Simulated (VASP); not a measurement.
All values below come from r2SCAN meta-GGA, VASP's PBE PAW potentials (set 64) (plane waves; VASP).

Gaps are without spin-orbit coupling.

```
Item                                                  Result
---------------------------------------------  -------------
volume per atom                                11.57 Å³/atom
band gap (over mesh and band path)                   4.21 eV
smallest direct gap (over mesh and band path)        4.21 eV
```

### Question
Which relaxed crystal gives these values?
A. CuI, F-43m (216)
B. PbF2, Fm-3m (225)
C. RuSi, P2_13 (198)
D. ZnF2, P4_2/mnm (136)

### Answer
D, ZnF2, P4_2/mnm (136)
